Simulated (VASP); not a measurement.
Consider the following.

```xyz
3
Lattice="1.8509 -3.2059 0.0000 1.8509 3.2059 0.0000 0.0000 0.0000 6.6376" Properties=species:S:1:pos:R:3 pbc="T T T"
Sn     0.0000     0.0000     0.0000
S      1.8509     1.0686     1.4783
S      1.8509    -1.0686     5.1592
```

These are PBE0 hybrid, VASP's PBE PAW potentials (set 64) (plane waves; VASP) values and carry that method's errors. Run with 520 eV cut-off, 6×6×4 Γ-centred mesh, Gaussian smearing of 0.050 eV, potentials Sn_d S.

Without a dispersion term in the relaxation, distances and binding between the weakly bound layers, chains or molecules are unreliable, and so is what depends on them.

**Question.** Give the stress tensor in GPa (positive for a compressed cell).

**Answer.** 
```
-3.09   0.00   0.00
 0.00  -3.09   0.00
 0.00   0.00  -3.10
```
The pressure is its mean diagonal, -3.09 GPa.

The compound is SnS2 in the 1T layered structure. It was relaxed first, which changed the volume by +16 %. The cell's shape comes from a PBE relaxation.
